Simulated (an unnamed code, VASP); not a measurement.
# SnPt in two plane-wave programs

One calculation is typed for both programs; each brings its own data sets. How far apart do they land? The cell is generated by rule, not measured, and may not be a known phase. The cell is taken from a series of runs on this material, whose earlier steps may have relaxed, scaled, displaced or heated it; both programs get it as it stands.

Method: plane waves, with VASP 6.6.1 beside it; PBE, in the unnamed code.

The structure was built from a prototype and need not be the compound's stable phase.

### 1. Starting point

It takes space group Pmma (No. 51, orthorhombic). The conventional cell has a = 4.785 Å, b = 3.303 Å, c = 4.921 Å, α = 90.00°, β = 90.00°, γ = 90.00°. Nearest to Pt lie 8 Sn at 2.86 to 3.07 Å and 2 Pt at 3.10 Å. Sn has 8 Pt at 2.86 to 3.07 Å nearest. Farther neighbours are not listed.

Coordinates:

```cif
data_structure
_symmetry_space_group_name_H-M 'Pmma'
_symmetry_Int_Tables_number 51
_cell_length_a 4.7847
_cell_length_b 3.3029
_cell_length_c 4.9211
_cell_angle_alpha 90.000
_cell_angle_beta 90.000
_cell_angle_gamma 90.000
_cell_volume 77.77
loop_
_atom_site_label
_atom_site_type_symbol
_atom_site_symmetry_multiplicity
_atom_site_Wyckoff_symbol
_atom_site_fract_x
_atom_site_fract_y
_atom_site_fract_z
_atom_site_occupancy
Pt1 Pt 2 e 0.25000 0.00000 0.29952 1
Sn1 Sn 2 f 0.25000 0.50000 0.77477 1
```

### 2. VASP: zone-centre phonons, PBE

Second derivatives magnify differences that forces hide, and they need a tight electronic threshold.

Lines of VASP's logs that name or quote its potential files are left out.

The input, INCAR:

```
SYSTEM = SnPt
PREC = Accurate
ENCUT = 500
EDIFF = 1E-08
NELM = 120
ISMEAR = 1
SIGMA = 0.15
LREAL = .FALSE.
ALGO = Normal
GGA = PE
NBANDS = 30
LASPH = .TRUE.
LORBIT = 11
LWAVE = .FALSE.
LCHARG = .FALSE.
ISIF = 2
IBRION = 8
GGA_COMPAT = .FALSE.
KPAR = 2
```

The input, POSCAR:

```
SnPt
1.0
   -3.3029457759      0.0000000000      0.0000000000
    0.0000000000     -3.4797744240     -3.4797744240
    0.0000000000     -3.3832645023      3.3832645023
Pt Sn
2 2
Direct
    0.0000000000      0.5495197489      0.5000000000
    0.0000000000      0.9504802511      0.0000000000
    0.5000000000      0.0247658700      0.5000000000
    0.5000000000      0.4752341300      0.0000000000
```

The input, KPOINTS:

```
Automatic mesh
0
Gamma
12 8 8
0 0 0
```

PAW data sets: Pt and Sn_d (PBE family, release 64).

Started as:

```bash
$ mpirun -np 2 vasp_std
```

Numbers of over 12 decimals in the logs are rounded to 6 here.

What it wrote:

```text
[banner, memory and clock lines left out]
running    2 mpi-ranks, on    1 nodes
 distrk:  each k-point on    1 cores,    2 groups
 distr:  one band on    1 cores,    1 groups

 POSCAR found type information on POSCAR PtSn
 POSCAR found :  2 types and       4 ions
 LDA part: xc-table for (Slater+PW92), standard interpolation
 POSCAR, INCAR and KPOINTS ok, starting setup
 FFT: planning ... GRIDC
 FFT: planning ... GRID_SOFT
 FFT: planning ... GRID
 WAVECAR not read
 entering main loop
       N       E                     dE             d eps       ncg     rms          rms(c)
DAV:   1     0.477886912754E+03    0.47789E+03   -0.22582E+04 11016   0.234E+03
DAV:   2     0.396595384893E+02   -0.43823E+03   -0.42082E+03 10692   0.603E+02
DAV:   3    -0.187308382313E+02   -0.58390E+02   -0.54926E+02 11920   0.173E+02
DAV:   4    -0.211843663879E+02   -0.24535E+01   -0.24126E+01 12122   0.374E+01
DAV:   5    -0.212630750544E+02   -0.78709E-01   -0.78689E-01 13982   0.696E+00    0.953E+00
DAV:   6    -0.208753662541E+02    0.38771E+00   -0.14756E+00 11436   0.816E+00    0.497E+00
DAV:   7    -0.208050690522E+02    0.70297E-01   -0.14959E-01 13546   0.401E+00    0.274E+00
DAV:   8    -0.207860005684E+02    0.19068E-01   -0.59066E-02 12602   0.187E+00    0.342E-01
DAV:   9    -0.207851747312E+02    0.82584E-03   -0.38632E-03 13628   0.726E-01    0.147E-01
DAV:  10    -0.207851018233E+02    0.72908E-04   -0.70037E-04 11980   0.245E-01    0.269E-02
DAV:  11    -0.207851028977E+02   -0.10744E-05   -0.21048E-05 12432   0.371E-02    0.821E-03
DAV:  12    -0.207851036898E+02   -0.79215E-06   -0.27792E-06 13572   0.156E-02    0.277E-03
DAV:  13    -0.207851033838E+02    0.30608E-06   -0.20678E-07 12936   0.371E-03    0.799E-04
DAV:  14    -0.207851033362E+02    0.47597E-07   -0.15285E-08  7362   0.102E-03    0.248E-04
DAV:  15    -0.207851033638E+02   -0.27666E-07   -0.17379E-09  5916   0.382E-04    0.486E-05
DAV:  16    -0.207851033633E+02    0.52023E-09   -0.49194E-10  5802   0.231E-04
   1 F= -.20785103E+02 E0= -.20785088E+02  d E =-.452741E-04
 Linear response reoptimize wavefunctions to high precision
DAV:   1    -0.207851033568E+02    0.64611E-08   -0.29745E-10  5730   0.223E-04
DAV:   2    -0.207851033568E+02    0.54570E-11   -0.10275E-10  5610   0.877E-05
 Linear response DOF=           4
 Linear response progress:
  Degree of freedom:   1/  4
       N       E                     dE             d eps       ncg     rms          rms(c)
RMM:   1    -0.251622200009E+00   -0.25162E+00   -0.23983E-01 26312   0.220E+00
RMM:   2    -0.251562826997E+00    0.59373E-04   -0.75118E-03 25412   0.397E-01    0.764E-02
RMM:   3    -0.251933156638E+00   -0.37033E-03   -0.13595E-04 27951   0.800E-02    0.460E-02
RMM:   4    -0.252466454861E+00   -0.53330E-03   -0.13828E-04 28327   0.531E-02    0.917E-03
RMM:   5    -0.252445855199E+00    0.20600E-04   -0.22730E-06 28166   0.102E-02    0.716E-03
RMM:   6    -0.252404952260E+00    0.40903E-04   -0.58975E-06 28535   0.925E-03    0.233E-03
RMM:   7    -0.252404898354E+00    0.53906E-07   -0.20213E-07 28348   0.246E-03    0.110E-03
RMM:   8    -0.252407433631E+00   -0.25353E-05   -0.23248E-07 28607   0.177E-03    0.527E-04
RMM:   9    -0.252399062417E+00    0.83712E-05   -0.82658E-08 28929   0.547E-04    0.834E-05
RMM:  10    -0.252398286456E+00    0.77596E-06   -0.79169E-08 31315   0.147E-04    0.353E-05
RMM:  11    -0.252398280020E+00    0.64363E-08   -0.18372E-09 29112   0.495E-05    0.131E-05
 first order change of Fermi-energy  -0.51240E-03
 force on displaced ion       1 direction 1 :  -0.818   0.001   0.001
 Linear response progress:
  Degree of freedom:   2/  4
       N       E                     dE             d eps       ncg     rms          rms(c)
RMM:   1    -0.268913644776E+00   -0.26891E+00   -0.24713E-01 25195   0.229E+00
RMM:   2    -0.267049623163E+00    0.18640E-02   -0.65045E-03 23853   0.415E-01    0.827E-02
RMM:   3    -0.267381764796E+00   -0.33214E-03   -0.19230E-04 26343   0.972E-02    0.497E-02
RMM:   4    -0.267721064827E+00   -0.33930E-03   -0.89803E-05 26612   0.483E-02    0.185E-02
RMM:   5    -0.267791781935E+00   -0.70717E-04   -0.15317E-05 26946   0.186E-02    0.617E-03
RMM:   6    -0.267777270969E+00    0.14511E-04   -0.96948E-07 26721   0.471E-03    0.375E-03
RMM:   7    -0.267750621721E+00    0.26649E-04   -0.64626E-07 26789   0.430E-03    0.793E-04
RMM:   8    -0.267746461535E+00    0.41602E-05   -0.52621E-08 26877   0.134E-03    0.370E-04
RMM:   9    -0.267741657808E+00    0.48037E-05   -0.59266E-08 27275   0.349E-04    0.110E-04
RMM:  10    -0.267740481452E+00    0.11764E-05   -0.29068E-08 29835   0.159E-04    0.484E-05
RMM:  11    -0.267740641144E+00   -0.15969E-06   -0.18670E-08 27905   0.612E-05    0.164E-05
RMM:  12    -0.267740745259E+00   -0.10411E-06   -0.56836E-08 30030   0.307E-05    0.487E-06
RMM:  13    -0.267740780448E+00   -0.35189E-07   -0.59013E-10 27598   0.151E-05    0.147E-06
RMM:  14    -0.267740795779E+00   -0.15331E-07    0.48998E-09 23627   0.124E-05    0.239E-07
RMM:  15    -0.267740798727E+00   -0.29486E-08   -0.16678E-09 12040   0.112E-05    0.113E-07
 first order change of Fermi-energy   0.10364E+00
 force on displaced ion       1 direction 2 :   0.000  -2.332   0.021
 Linear response progress:
  Degree of freedom:   3/  4
       N       E                     dE             d eps       ncg     rms          rms(c)
RMM:   1    -0.206422240893E+00   -0.20642E+00    0.72631E-01 17787   0.120E+01
RMM:   2    -0.211656435689E+00   -0.52342E-02   -0.15430E-02 27306   0.819E-01    0.546E-02
RMM:   3    -0.211599189434E+00    0.57246E-04   -0.11365E-03 28054   0.203E-01    0.265E-02
RMM:   4    -0.211364282635E+00    0.23491E-03   -0.97031E-05 29811   0.643E-02    0.120E-02
RMM:   5    -0.211271580907E+00    0.92702E-04   -0.10517E-05 29294   0.193E-02    0.411E-03
RMM:   6    -0.211249350531E+00    0.22230E-04   -0.11359E-06 29726   0.688E-03    0.120E-03
RMM:   7    -0.211250163986E+00   -0.81346E-06   -0.19950E-07 30013   0.226E-03    0.973E-04
RMM:   8    -0.211252684242E+00   -0.25203E-05   -0.43295E-08 30276   0.954E-04    0.242E-04
RMM:   9    -0.211252905980E+00   -0.22174E-06    0.24855E-09 30838   0.439E-04    0.432E-05
RMM:  10    -0.211252856149E+00    0.49831E-07    0.23772E-08 33075   0.202E-04    0.208E-05
RMM:  11    -0.211252819333E+00    0.36816E-07    0.23121E-08 31134   0.106E-04    0.103E-05
RMM:  12    -0.211252781304E+00    0.38029E-07    0.12914E-08 32487   0.593E-05    0.316E-06
RMM:  13    -0.211252756170E+00    0.25135E-07    0.88317E-09 28643   0.370E-05    0.175E-06
RMM:  14    -0.211252732793E+00    0.23377E-07    0.51994E-09 26632   0.258E-05    0.485E-07
RMM:  15    -0.211252731842E+00    0.95130E-09    0.25606E-09 18117   0.189E-05    0.275E-07
 first order change of Fermi-energy   0.78394E-04
 force on displaced ion       3 direction 1 :  -1.196  -0.001  -0.001
 Linear response progress:
  Degree of freedom:   4/  4
       N       E                     dE             d eps       ncg     rms          rms(c)
RMM:   1    -0.218733428263E+00   -0.21873E+00    0.75354E-01 16982   0.122E+01
RMM:   2    -0.224598459810E+00   -0.58650E-02   -0.17221E-02 26154   0.874E-01    0.731E-02
RMM:   3    -0.224563475402E+00    0.34984E-04   -0.14284E-03 26840   0.229E-01    0.345E-02
RMM:   4    -0.224315224368E+00    0.24825E-03   -0.18549E-04 28580   0.783E-02    0.155E-02
RMM:   5    -0.224219262321E+00    0.95962E-04   -0.35913E-05 27656   0.247E-02    0.850E-03
RMM:   6    -0.224179168509E+00    0.40094E-04   -0.41020E-06 27783   0.106E-02    0.308E-03
RMM:   7    -0.224165046914E+00    0.14122E-04   -0.76114E-06 28331   0.379E-03    0.669E-04
RMM:   8    -0.224168126472E+00   -0.30796E-05    0.12444E-06 28974   0.143E-03    0.304E-04
RMM:   9    -0.224169580274E+00   -0.14538E-05   -0.10428E-06 29650   0.607E-04    0.131E-04
RMM:  10    -0.224169357473E+00    0.22280E-06   -0.33856E-07 30106   0.294E-04    0.301E-05
RMM:  11    -0.224169221659E+00    0.13581E-06   -0.96501E-08 30596   0.145E-04    0.133E-05
RMM:  12    -0.224169088561E+00    0.13310E-06   -0.10904E-07 29414   0.814E-05    0.649E-06
RMM:  13    -0.224169022500E+00    0.66062E-07   -0.28371E-08 30430   0.466E-05    0.381E-06
RMM:  14    -0.224169012609E+00    0.98911E-08    0.29516E-10 29362   0.273E-05    0.692E-07
 first order change of Fermi-energy   0.14419E-01
 force on displaced ion       3 direction 2 :   0.000  -3.976  -0.137
 Linear response finished
```

OUTCAR, selected parts (step 2):

```text
ion  position               nearest neighbor table
   1  0.000  0.550  0.500-   3 2.86   3 2.86   4 2.93   4 2.93   4 2.93   4 2.93   3 3.07   3 3.07
                             2 3.10   2 3.10
   2  0.000  0.950  0.000-   4 2.86   4 2.86   3 2.93   3 2.93   3 2.93   3 2.93   4 3.07   4 3.07
                             1 3.10   1 3.10
   3  0.500  0.025  0.500-   1 2.86   1 2.86   2 2.93   2 2.93   2 2.93   2 2.93   1 3.07   1 3.07
                             4 3.26   4 3.26   4 3.61   4 3.61
   4  0.500  0.475  0.000-   2 2.86   2 2.86   1 2.93   1 2.93   1 2.93   1 2.93   2 3.07   2 3.07
                             3 3.26   3 3.26   3 3.61   3 3.61

  LATTYP: Found a simple orthorhombic cell.
 ALAT       =     3.3029457759
 B/A-ratio  =     1.4486034192
 C/A-ratio  =     1.4899258172

 Subroutine GETGRP returns: Found  8 space group operations
 (whereof  4 operations were pure point group operations)

The static configuration has the point symmetry C_2v.
 The point group associated with its full space group is D_2h.

 Found    175 irreducible k-points:

   k-points           NKPTS =    175   k-points in BZ     NKDIM =    175   number of bands    NBANDS=     30

   dimension x,y,z NGX =    24 NGY =   36 NGZ =   36
   dimension x,y,z NGXF=    48 NGYF=   72 NGZF=   72

   ENCUT  =  500.0 eV  36.75 Ry    6.06 a.u.   6.02  8.97  8.72*2*pi/ulx,y,z

   NELECT =      48.0000    total number of electrons

 k-points in reciprocal lattice and weights: Automatic mesh
   0.00000000  0.00000000  0.00000000       0.001
   0.08333333  0.00000000  0.00000000       0.003
   0.16666667  0.00000000  0.00000000       0.003
   0.25000000  0.00000000  0.00000000       0.003
   0.33333333  0.00000000  0.00000000       0.003
   0.41666667  0.00000000  0.00000000       0.003
   0.50000000  0.00000000  0.00000000       0.001
   0.00000000  0.12500000  0.00000000       0.003
   0.08333333  0.12500000  0.00000000       0.005
[...]
0.41666667  0.50000000  0.50000000       0.003
   0.50000000  0.50000000  0.50000000       0.001

 average (electrostatic) potential at core
       1 -63.5459       2 -63.5459       3 -96.9441       4 -96.9441

  Total       -0.0330379     -0.0321467     -0.0321467      0.0000000      0.0020428      0.0000000
  in kB       -0.6806202     -0.6622608     -0.6622608      0.0000000      0.0420846      0.0000000
  external PRESSURE =      -0.6683806 kB  Pullay stress =       0.0000000 kB

  energy-cutoff  :      500.00
  volume of cell :       77.77
      direct lattice vectors                 reciprocal lattice vectors
    -3.302945776  0.000000000  0.000000000    -0.302760041  0.000000000  0.000000000
     0.000000000 -3.479774424 -3.479774424     0.000000000 -0.143687475 -0.143687475
     0.000000000 -3.383264502  3.383264502     0.000000000 -0.147786258  0.147786258

 POSITION                                       TOTAL-FORCE (eV/Angst)
 -----------------------------------------------------------------------------------
      0.00000     -3.60384     -0.22057         0.000000      0.000333      0.000333
      0.00000     -3.30746     -3.30746         0.000000     -0.000333     -0.000333
     -1.65147     -1.77781      1.60545         0.000000     -0.000993     -0.000993
     -1.65147     -1.65371     -1.65371         0.000000      0.000993      0.000993
 -----------------------------------------------------------------------------------
    total drift:                               -0.000000      0.000000      0.000000

 Eigenvectors and eigenvalues of the dynamical matrix
 ----------------------------------------------------

   1 f  =    3.892586 THz    24.457841 2PiTHz  129.842703 cm-1    16.098436 meV
             X         Y         Z           dx          dy          dz
      0.000000 -3.603837 -0.220573     0.000000    0.205057   -0.205057
      0.000000 -3.307457 -3.307457     0.000000   -0.205057    0.205057
     -1.651473 -1.777812  1.605453    -0.000000    0.456017   -0.456017
     -1.651473 -1.653708 -1.653708     0.000000   -0.456017    0.456017

   2 f  =    3.864774 THz    24.283094 2PiTHz  128.914997 cm-1    15.983415 meV
             X         Y         Z           dx          dy          dz
      0.000000 -3.603837 -0.220573     0.000000   -0.169500   -0.169500
      0.000000 -3.307457 -3.307457     0.000000    0.169500    0.169500
     -1.651473 -1.777812  1.605453    -0.000000    0.470393    0.470393
     -1.651473 -1.653708 -1.653708     0.000000   -0.470393   -0.470393

   3 f  =    2.359640 THz    14.826058 2PiTHz   78.709132 cm-1     9.758684 meV
             X         Y         Z           dx          dy          dz
      0.000000 -3.603837 -0.220573     0.000000   -0.307674   -0.307674
      0.000000 -3.307457 -3.307457     0.000000   -0.307674   -0.307674
     -1.651473 -1.777812  1.605453    -0.000000    0.394127    0.394127
     -1.651473 -1.653708 -1.653708    -0.000000    0.394127    0.394127

   4 f  =    2.152468 THz    13.524357 2PiTHz   71.798612 cm-1     8.901889 meV
             X         Y         Z           dx          dy          dz
      0.000000 -3.603837 -0.220573    -0.000000    0.307642   -0.307642
      0.000000 -3.307457 -3.307457    -0.000000    0.307642   -0.307642
     -1.651473 -1.777812  1.605453     0.000000   -0.394153    0.394153
     -1.651473 -1.653708 -1.653708     0.000000   -0.394153    0.394153

   5 f  =    2.140769 THz    13.450846 2PiTHz   71.408355 cm-1     8.853504 meV
             X         Y         Z           dx          dy          dz
      0.000000 -3.603837 -0.220573     0.438258    0.000000   -0.000000
      0.000000 -3.307457 -3.307457     0.438258    0.000000   -0.000000
     -1.651473 -1.777812  1.605453    -0.554914   -0.000000    0.000000
     -1.651473 -1.653708 -1.653708    -0.554914   -0.000000    0.000000

   6 f  =    1.490994 THz     9.368190 2PiTHz   49.734199 cm-1     6.166252 meV
             X         Y         Z           dx          dy          dz
      0.000000 -3.603837 -0.220573    -0.000000   -0.470393   -0.470393
      0.000000 -3.307457 -3.307457    -0.000000    0.470393    0.470393
     -1.651473 -1.777812  1.605453    -0.000000   -0.169500   -0.169500
     -1.651473 -1.653708 -1.653708     0.000000    0.169500    0.169500

   7 f  =    1.450816 THz     9.115744 2PiTHz   48.394004 cm-1     6.000089 meV
             X         Y         Z           dx          dy          dz
      0.000000 -3.603837 -0.220573    -0.019050   -0.000000   -0.000000
      0.000000 -3.307457 -3.307457     0.019050    0.000000    0.000000
     -1.651473 -1.777812  1.605453     0.706850   -0.000000   -0.000000
     -1.651473 -1.653708 -1.653708    -0.706850    0.000000   -0.000000

   8 f  =    1.384081 THz     8.696435 2PiTHz   46.167958 cm-1     5.724095 meV
             X         Y         Z           dx          dy          dz
      0.000000 -3.603837 -0.220573    -0.000000   -0.456017    0.456017
      0.000000 -3.307457 -3.307457    -0.000000    0.456017   -0.456017
     -1.651473 -1.777812  1.605453     0.000000    0.205057   -0.205057
     -1.651473 -1.653708 -1.653708    -0.000000   -0.205057    0.205057

   9 f  =    0.535838 THz     3.366771 2PiTHz   17.873640 cm-1     2.216048 meV
             X         Y         Z           dx          dy          dz
      0.000000 -3.603837 -0.220573    -0.706850    0.000000   -0.000000
      0.000000 -3.307457 -3.307457     0.706850   -0.000000    0.000000
     -1.651473 -1.777812  1.605453    -0.019050   -0.000000    0.000000
     -1.651473 -1.653708 -1.653708     0.019050    0.000000    0.000000

  10 f/i=    0.000588 THz     0.003692 2PiTHz    0.019602 cm-1     0.002430 meV
             X         Y         Z           dx          dy          dz
      0.000000 -3.603837 -0.220573     0.000000   -0.394153    0.394153
      0.000000 -3.307457 -3.307457     0.000000   -0.394153    0.394153
     -1.651473 -1.777812  1.605453     0.000000   -0.307642    0.307642
     -1.651473 -1.653708 -1.653708     0.000000   -0.307642    0.307642

  11 f/i=    0.000836 THz     0.005254 2PiTHz    0.027892 cm-1     0.003458 meV
             X         Y         Z           dx          dy          dz
      0.000000 -3.603837 -0.220573     0.000000    0.394127    0.394127
      0.000000 -3.307457 -3.307457     0.000000    0.394127    0.394127
     -1.651473 -1.777812  1.605453     0.000000    0.307674    0.307674
     -1.651473 -1.653708 -1.653708     0.000000    0.307674    0.307674

  12 f/i=    0.012849 THz     0.080733 2PiTHz    0.428597 cm-1     0.053139 meV
             X         Y         Z           dx          dy          dz
      0.000000 -3.603837 -0.220573     0.554914   -0.000000   -0.000000
      0.000000 -3.307457 -3.307457     0.554914   -0.000000   -0.000000
     -1.651473 -1.777812  1.605453     0.438258   -0.000000   -0.000000
     -1.651473 -1.653708 -1.653708     0.438258   -0.000000   -0.000000

 ELASTIC MODULI CONTR FROM IONIC RELAXATION (kBar)
 Direction    XX          YY          ZZ          XY          YZ          ZX
 --------------------------------------------------------------------------------
 XX        -140.6048   -133.4360   -133.4360     -0.0000    -61.0385     -0.0000
 YY        -133.4360   -168.3190   -149.5179     -0.0000    -48.5049     -0.0000
 ZZ        -133.4360   -149.5179   -168.3190     -0.0000    -53.0561     -0.0000
 XY          -0.0000     -0.0000     -0.0000  -1224.3578     -0.0000  -1415.6051
 YZ         -61.0385    -48.5049    -53.0561     -0.0000    -30.0006     -0.0000
 ZX          -0.0000     -0.0000     -0.0000  -1415.6051     -0.0000  -1650.5132
 --------------------------------------------------------------------------------
```

(Part 1 of 2 ends here.)

[Lines on the potential files, build, host, timing and source positions are cut from VASP's logs without a mark.]

[Logs are printed without paths, hosts, clocks, repeated set-up lines and the standing remarks that a program may print on its own settings, such as how far it seeks lower states.]

[Hosts, paths, dates, database ids (printed as entryN), source tags and the programs' standing remarks are cut or masked in the printed files.]

[VASP runs that did not converge can be left out without a line of their own.]
